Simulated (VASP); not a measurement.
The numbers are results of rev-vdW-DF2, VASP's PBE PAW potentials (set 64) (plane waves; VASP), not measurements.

A VASP calculation is set up with these files.

**KPOINTS**
```
K-points
0
Gamma
9 9 9
```

### INCAR
```
LUSE_VDW  =  .TRUE.
NEDOS  =  601   ! DOS grid
LEFG  =  .TRUE.
EDIFF  =  1E-7   ! SCF stop (eV)
GGA  =  MK
ENCUT  =  520   ! plane-wave cut-off (eV)
SYSTEM  =  HfO2
LCHARG  =  .TRUE.
NELM  =  100   ! most electronic steps
LORBIT  =  11   ! lm-projected
PREC  =  Accurate
ALGO  =  Normal
LREAL  =  .FALSE.   ! projection in real space or not
ZAB_VDW  =  -1.8867
LASPH  =  .TRUE.   ! aspherical one-centre terms
AGGAC  =  0.0
PARAM1  =  0.1234568
PARAM2  =  0.7114
LWAVE  =  .FALSE.
ISMEAR  =  -5
LMAXMIX  =  6   ! l cut-off of mixed one-centre charges
ISIF  =  2
```

**POSCAR**
```
HfO2
1
    0.0000000000     2.5247130416     2.5247130416
    2.5247130416     0.0000000000     2.5247130416
    2.5247130416     2.5247130416     0.0000000000
Hf O
1 2
Direct
  0.0000000000   0.0000000000   0.0000000000
  0.2500000000   0.2500000000   0.2500000000
  0.7500000000   0.7500000000   0.7500000000
```

POTCAR, in this order: Hf_pv O (PBE.64 set). Program: vasp_std.

The run wrote:

### OSZICAR
```
       N       E                     dE             d eps       ncg     rms          rms(c)
DAV:   1     0.103037308788E+03    0.10304E+03   -0.13063E+04  1058   0.146E+03
DAV:   2    -0.279382895886E+02   -0.13098E+03   -0.12933E+03  1330   0.321E+02
DAV:   3    -0.315727198515E+02   -0.36344E+01   -0.36310E+01  1295   0.533E+01
DAV:   4    -0.315934836635E+02   -0.20764E-01   -0.20761E-01  1358   0.435E+00
DAV:   5    -0.315936518173E+02   -0.16815E-03   -0.16815E-03  1281   0.353E-01    0.495E+01
DAV:   6    -0.259225607727E+02    0.56711E+01   -0.30334E+01  1176   0.390E+01    0.441E+01
DAV:   7    -0.258141719615E+02    0.10839E+00   -0.78138E-01  1260   0.830E+00    0.295E+01
DAV:   8    -0.257792624363E+02    0.34910E-01   -0.21844E-01  1330   0.499E+00    0.605E+00
DAV:   9    -0.257686676789E+02    0.10595E-01   -0.40780E-02  1253   0.186E+00    0.169E+00
DAV:  10    -0.257684940046E+02    0.17367E-03   -0.35688E-03  1426   0.478E-01    0.197E-01
DAV:  11    -0.257684778457E+02    0.16159E-04   -0.20753E-04  1239   0.124E-01    0.164E-01
DAV:  12    -0.257684786401E+02   -0.79444E-06   -0.18637E-05  1365   0.358E-02    0.257E-02
DAV:  13    -0.257684789338E+02   -0.29366E-06   -0.12992E-06  1295   0.912E-03    0.708E-03
DAV:  14    -0.257684789462E+02   -0.12411E-07   -0.52940E-08   931   0.213E-03
   1 F= -.25768479E+02 E0= -.25768479E+02  d E =0.000000E+00
```

**OUTCAR**
```
------------------------ aborting loop because EDIFF is reached ----------------------------------------
  FORCE on cell =-STRESS in cart. coord.  units (eV):
  Direction    XX          YY          ZZ          XY          YZ          ZX
  --------------------------------------------------------------------------------------
  Total       -0.0027321     -0.0027321     -0.0027321     -0.0000000      0.0000000      0.0000000
  in kB       -0.1360031     -0.1360031     -0.1360031     -0.0000000      0.0000000      0.0000000
  external PRESSURE =      -0.1360031 kB  Pullay stress =       0.0000000 kB
  volume of cell :       32.19
      direct lattice vectors                 reciprocal lattice vectors
     0.000000000  2.524713042  2.524713042    -0.198042309  0.198042309  0.198042309
     2.524713042  0.000000000  2.524713042     0.198042309 -0.198042309  0.198042309
     2.524713042  2.524713042  0.000000000     0.198042309  0.198042309 -0.198042309
 POSITION                                       TOTAL-FORCE (eV/Angst)
 -----------------------------------------------------------------------------------
      0.00000      0.00000      0.00000        -0.000000      0.000000      0.000000
      1.26236      1.26236      1.26236        -0.000000     -0.000000     -0.000000
      3.78707      3.78707      3.78707         0.000000      0.000000      0.000000
 -----------------------------------------------------------------------------------
    total drift:                                0.000000      0.000000      0.000000
  FREE ENERGIE OF THE ION-ELECTRON SYSTEM (eV)
  ---------------------------------------------------
  free  energy   TOTEN  =       -25.7684789462 eV

  energy  without entropy=      -25.7684789462  energy(sigma->0) =      -25.76847895

 total charge

# of ion       s       p       d       tot
------------------------------------------
    1        0.293   6.589   1.383   8.266
    2        1.556   3.558   0.000   5.114
    3        1.556   3.558   0.000   5.114
--------------------------------------------------
tot          3.405  13.705   1.383  18.493

 Electric field gradients after diagonalization (V/A^2)
 (convention: |V_zz| > |V_xx| > |V_yy|)
----------------------------------------------------------------------
 ion       V_xx      V_yy      V_zz     asymmetry (V_yy - V_xx)/ V_zz
----------------------------------------------------------------------
   1      -0.000    -0.000     0.001       0.000
   2       0.002     0.002    -0.004       0.000
   3       0.002     0.002    -0.004       0.000
```
(Selected blocks of OUTCAR.)

### OUTCAR
```
 val. band max:        4.1832970905   @ k =  -0.4444   0.4444   0.0000

 cond. band min:       8.0678739473   @ k =   0.4444   0.4444   0.0000


 Fermi energy:         4.2380608071

 k-point     1 :       0.0000    0.0000    0.0000
  band No.  band energies     occupation
      1     -25.4001      2.00000
      2     -25.4001      2.00000
      3     -25.4001      2.00000
      4     -14.4809      2.00000
      5     -11.3535      2.00000
      6      -1.1687      2.00000
      7      -1.1687      2.00000
      8      -1.1687      2.00000
      9       3.6183      2.00000
     10       3.6183      2.00000
     11       3.6183      2.00000
     12       8.1131      0.00000
     13       8.1131      0.00000
     14      10.1039      0.00000
     15      14.7938      0.00000

 k-point     2 :       0.1111    0.0000    0.0000
  band No.  band energies     occupation
      1     -25.4571      2.00000
      2     -25.4062      2.00000
      3     -25.4062      2.00000
      4     -14.3085      2.00000
      5     -11.4962      2.00000
      6      -1.0473      2.00000
      7      -1.0473      2.00000
      8      -0.8285      2.00000
      9       3.2473      2.00000
     10       3.3835      2.00000
     11       3.3835      2.00000
     12       8.3546      0.00000
     13       8.3546      0.00000
     14      10.6008      0.00000
     15      14.2032      0.00000

 k-point     3 :       0.2222    0.0000    0.0000
  band No.  band energies     occupation
      1     -25.5965      2.00000
      2     -25.4217      2.00000
      3     -25.4217      2.00000
      4     -13.8779      2.00000
      5     -11.8080      2.00000
      6      -0.7341      2.00000
      7      -0.7341      2.00000
      8       0.0036      2.00000
      9       2.4604      2.00000
     10       2.9160      2.00000
     11       2.9160      2.00000
     12       8.7722      0.00000
     13       8.7722      0.00000
     14      11.3046      0.00000
     15      13.5165      0.00000
...
```

Unless said otherwise, spin-orbit coupling is left out, though it shifts the bands of the heavy elements here.

The compound is HfO2 in the fluorite structure, the high-temperature cubic form, which is unstable at 0 K; the monoclinic form is the stable one. It was relaxed first. The 9 9 9 mesh has no point at X, though both printed band edges lie next to it. They are the edges on this mesh only: the true gap can be narrower, and the different k-points of the two edges don't prove it indirect.
